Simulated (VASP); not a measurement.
# LaP (Fm-3m) in VASP: further runs

The runs below take LaP through single point, with PBEsol.

All numbers are computed with VASP 6.6.1; they aren't measurements. Logs are shortened: lines on timing, memory, paths and dates and some standing lists are left out, and cuts for length are marked.

### Step 1. The cell of the first run

It takes space group Fm-3m (No. 225, cubic). The conventional cell has a = 5.898 Å, b = 5.898 Å, c = 5.898 Å, α = 90.00°, β = 90.00°, γ = 90.00°. Within 3.9 Å of La (site symmetry m-3m) lie 6 P at 2.95 Å. Within 3.9 Å of P (site symmetry m-3m) lie 6 La at 2.95 Å.

### Step 2. Single point, PBEsol (volume scaled by 0.960)

INCAR

```
SYSTEM = LaP
ALGO     = Normal         ! electronic algorithm
EDIFF    = 1E-7           ! SCF threshold, eV
ENCUT    = 520            ! plane-wave cutoff, eV
GGA      = PS             ! functional
ISIF     = 2              ! what is computed and relaxed
ISMEAR   = 0              ! smearing method
LASPH    = .True.         ! aspherical terms in the spheres
LCHARG   = .False.        ! write CHGCAR
LREAL    = .False.        ! projectors in reciprocal space
LWAVE    = .False.        ! write WAVECAR
NBANDS   = 15             ! bands
NELM     = 60             ! most SCF steps
PREC     = Accurate       ! precision mode
SIGMA    = 0.05           ! smearing width, eV
```

KPOINTS

```
k-points
0
Gamma
  10 10 10
  0 0 0
```

POSCAR

```
LaP
1.0
    0.0000000000      2.9489108342      2.9489108342
    2.9489108342      0.0000000000      2.9489108342
    2.9489108342      2.9489108342      0.0000000000
La P
1 1
Direct
    0.5000000000      0.5000000000      0.5000000000
    0.0000000000      0.0000000000      0.0000000000
```

Potentials or basis: VASP PAW PBE potentials, release 64 (La, P).

Launch:

```sh
$ cat potpaw_PBE.64/La/POTCAR potpaw_PBE.64/P/POTCAR > POTCAR
$ mpirun -np 1 vasp_std > vasp.out
```

OUTCAR:

```text
SYSTEM = LaP
   EDIFF = 1E-7
   ENCUT = 520
   GGA = PS
   ISIF = 2
   ISMEAR = 0
   LASPH = .True.
   LREAL = .False.
   NELM = 60
   PREC = Accurate

 ion  position               nearest neighbor table
   1  0.500  0.500  0.500-   2 2.95   2 2.95   2 2.95   2 2.95   2 2.95   2 2.95
   2  0.000  0.000  0.000-   1 2.95   1 2.95   1 2.95   1 2.95   1 2.95   1 2.95

  LATTYP: Found a face centered cubic cell.
 ALAT       =     5.8978216684

  Lattice vectors:

 A1 = (   0.0000000000,   2.9489108342,   2.9489108342)
 A2 = (   2.9489108342,   0.0000000000,   2.9489108342)
 A3 = (   2.9489108342,   2.9489108342,   0.0000000000)

Analysis of symmetry for initial positions (statically):
=====================================================================
 Subroutine PRICEL returns:
 Original cell was already a primitive cell.

 Routine SETGRP: Setting up the symmetry group for a
 face centered cubic supercell.

 Subroutine GETGRP returns: Found 48 space group operations
 (whereof 48 operations were pure point group operations)
 out of a pool of 48 trial point group operations.

The static configuration has the point symmetry O_h .

Analysis of symmetry for dynamics (positions and initial velocities):
=====================================================================
 Subroutine PRICEL returns:
 Original cell was already a primitive cell.

 Routine SETGRP: Setting up the symmetry group for a
 face centered cubic supercell.

 Subroutine GETGRP returns: Found 48 space group operations
 (whereof 48 operations were pure point group operations)
 out of a pool of 48 trial point group operations.

The dynamic configuration has the point symmetry O_h .

 Subroutine INISYM returns: Found 48 space group operations
 (whereof 48 operations are pure point group operations),
 and found     1 'primitive' translations

----------------------------------------------------------------------------------------

                                     Primitive cell

  volume of cell :      51.2879

  direct lattice vectors                    reciprocal lattice vectors
     0.000000000  2.948910834  2.948910834    -0.169554126  0.169554126  0.169554126
     2.948910834  0.000000000  2.948910834     0.169554126 -0.169554126  0.169554126
     2.948910834  2.948910834  0.000000000     0.169554126  0.169554126 -0.169554126

  length of vectors
     4.170389696  4.170389696  4.170389696     0.293676361  0.293676361  0.293676361

  position of ions in fractional coordinates (direct lattice)
[... 90 lines left out ...]
   NELECT =      16.0000    total number of electrons
   NUPDOWN=      -1.0000    fix difference up-down
   EMIN   =  10.00;   EMAX   =-10.00  energy-range for DOS
   EFERMI =   0.00;   METHOD = LEGACY
   ISMEAR =     0;   SIGMA  =   0.05  broadening in eV -4-tet -1-fermi 0-gaus
   EFERMI_NEDOS =   21; number of points for ismear=-14 and -15
   IALGO  =     38    algorithm
   IMIX   =      4    mixing-type and parameters
     AMIX     =   0.40;   BMIX     =  1.00
     AMIX_MAG =   1.60;   BMIX_MAG =  1.00
  volume/ion in A,a.u.               =      25.64       173.05
  Fermi-wavevector in a.u.,A,eV,Ry     =   1.110307  2.098177 16.773021  1.232782
  Thomas-Fermi vector in A             =   2.246857
   LORBIT       =      0    0 simple, 1 ext, 2 COOP (PROOUT), +10 PAW based schemes
   GGA     = PS    functional components
   LHFCALC =     F    Hartree Fock is set to
   AEXX    =    0.0000 exact exchange contribution
   IVDW    =     0    specifies the selected vdW correction
   LEPSILON=     F    determine dielectric tensor
   LRPA    =     F    only Hartree local field effects (RPA)
 non-spin polarized calculation
 Gauss-broadening in eV      SIGMA  =   0.05
  energy-cutoff  :      520.00
  volume of cell :       51.29
 maximum number of plane-waves:      1411
   NGX = 15   NGY = 15   NGZ = 15

 number of electron      16.0000001 magnetization

 Free energy of the ion-electron system (eV)
  ---------------------------------------------------
  ext. energy  EPLUGINS =         0.00000000
  ---------------------------------------------------
  free energy    TOTEN  =       -14.20540319 eV

  energy without entropy =      -14.20491359  energy(sigma->0) =      -14.20515839

 E-fermi :   6.9343     XC(G=0): -10.1257

 val. band max:        6.9204159514   @ k =   0.5000   0.5000   0.0000
 cond. band min:       7.0786018601   @ k =   0.0000   0.0000   0.0000
 fundamental gap:      0.1581859087
 Fermi energy:         6.9343200125

 k-point     1 :       0.0000    0.0000    0.0000
  band No.  band energies     occupation
      1     -24.5229      2.00000
      2      -8.0396      2.00000
      3      -8.0396      2.00000
      4      -8.0396      2.00000
      5      -2.3354      2.00000
      6       7.0786      0.00004
      7       7.0786      0.00004
      8       7.0786      0.00004
      9       8.6782      0.00000
     10       8.6782      0.00000
     11       8.6782      0.00000
     12       9.6355      0.00000
     13       9.6355      0.00000
     14       9.8709      0.00000
[... 401 lines left out ...]
      2      -8.6269      2.00000
      3      -8.2594      2.00000
      4      -8.2336      2.00000
      5      -1.6353      2.00000
      6       5.1960      2.00000
      7       6.3075      2.00000
      8       6.5829      2.00000
      9       7.4123      0.00000
     10      10.1667      0.00000
     11      10.2239      0.00000
     12      10.2801      0.00000
     13      10.2942      0.00000
     14      10.4660      0.00000
     15      10.6575      0.00000

 [... further k-points ...]

------------------------ aborting loop because EDIFF is reached ----------------------------------------

  FORCE on cell =-STRESS in cart. coord.  units (eV):
  Direction    XX          YY          ZZ          XY          YZ          ZX
  --------------------------------------------------------------------------------------
  -------------------------------------------------------------------------------------
  Total        1.0798318      1.0798318      1.0798318      0.0000000      0.0000000      0.0000000
  in kB       33.7327534     33.7327534     33.7327534      0.0000000      0.0000000      0.0000000
  external PRESSURE =      33.7327534 kB  Pullay stress =       0.0000000 kB

 VOLUME and BASIS-vectors are now :
 -----------------------------------------------------------------------------
  energy-cutoff  :      520.00
  volume of cell :       51.29
      direct lattice vectors                 reciprocal lattice vectors
     0.000000000  2.948910834  2.948910834    -0.169554126  0.169554126  0.169554126
     2.948910834  0.000000000  2.948910834     0.169554126 -0.169554126  0.169554126
     2.948910834  2.948910834  0.000000000     0.169554126  0.169554126 -0.169554126

 POSITION                                       TOTAL-FORCE (eV/Angst)
 -----------------------------------------------------------------------------------
      2.94891      2.94891      2.94891         0.000000      0.000000      0.000000
      0.00000      0.00000      0.00000        -0.000000     -0.000000     -0.000000
 -----------------------------------------------------------------------------------
    total drift:                                0.000000     -0.000000      0.000000

  FREE ENERGIE OF THE ION-ELECTRON SYSTEM (eV)
  ---------------------------------------------------
  free  energy   TOTEN  =       -14.2054031897 eV

  energy  without entropy=      -14.2049135947  energy(sigma->0) =      -14.20515839
```

OSZICAR:

```text
N       E                     dE             d eps       ncg     rms          rms(c)
DAV:   1     0.124431008542E+03    0.12443E+03   -0.59991E+03  1410   0.139E+03
DAV:   2    -0.131650762363E+01   -0.12575E+03   -0.11461E+03  1765   0.216E+02
DAV:   3    -0.135693425844E+02   -0.12253E+02   -0.11831E+02  2097   0.957E+01
DAV:   4    -0.144700337849E+02   -0.90069E+00   -0.89872E+00  2564   0.184E+01
DAV:   5    -0.144953991431E+02   -0.25365E-01   -0.25362E-01  1864   0.284E+00    0.421E+00
DAV:   6    -0.142207971011E+02    0.27460E+00   -0.97075E-01  2326   0.446E+00    0.278E+00
DAV:   7    -0.142059043465E+02    0.14893E-01   -0.67866E-02  2306   0.157E+00    0.134E+00
DAV:   8    -0.142043960047E+02    0.15083E-02   -0.19946E-02  2183   0.151E+00    0.196E-01
DAV:   9    -0.142046968282E+02   -0.30082E-03   -0.16917E-03  2527   0.351E-01    0.175E-01
DAV:  10    -0.142054544409E+02   -0.75761E-03   -0.61617E-03  2239   0.720E-01    0.616E-02
DAV:  11    -0.142052946127E+02    0.15983E-03   -0.14708E-03  2560   0.351E-01    0.385E-02
DAV:  12    -0.142053751366E+02   -0.80524E-04   -0.26667E-04  2177   0.114E-01    0.270E-02
DAV:  13    -0.142053982068E+02   -0.23070E-04   -0.20289E-04  2457   0.815E-02    0.170E-02
DAV:  14    -0.142054039806E+02   -0.57738E-05   -0.57433E-05  2161   0.493E-02    0.427E-03
DAV:  15    -0.142054033762E+02    0.60443E-06   -0.69108E-06  2489   0.249E-02    0.366E-03
DAV:  16    -0.142054033498E+02    0.26394E-07   -0.11709E-06  1890   0.727E-03    0.144E-03
DAV:  17    -0.142054032115E+02    0.13822E-06   -0.22807E-07  1476   0.335E-03    0.149E-04
DAV:  18    -0.142054031897E+02    0.21794E-07   -0.16396E-08   838   0.137E-03
   1 F= -.14205403E+02 E0= -.14205158E+02  d E =-.489595E-03
```

stdout:

```text
POSCAR found type information on POSCAR LaP
 POSCAR found :  2 types and       2 ions
 scaLAPACK will be used
 -----------------------------------------------------------------------------
|                                                                             |
|                                                                             |
|     You enforced a specific xc type in the INCAR file but a different       |
|     I HOPE YOU KNOW WHAT YOU ARE DOING!                                     |
|                                                                             |
 -----------------------------------------------------------------------------

 LDA part: xc-table for (Slater+PW92), standard interpolation
 POSCAR, INCAR and KPOINTS ok, starting setup
 FFT: planning ... GRIDC
 FFT: planning ... GRID_SOFT
 FFT: planning ... GRID
 WAVECAR not read
 entering main loop
```

It took 61 s on 1 thread of AMD EPYC 7R13 (Zen 3), shared host; peak memory 0.17 GiB.

What came out:

```yaml
Free_energy: -14.2054 eV
Pressure: 3.4 GPa
Band_gap_on_the_k_mesh: zero (band 8 reaches 7.08 eV, above the bottom of band 9 at 6.86 eV)
```

Caveat: the PAW data sets were made with another functional, which shifts forces and pressure a little; spin-orbit coupling is left out, which moves the levels of the heavy elements.

(Continued in part 2 of 2.)
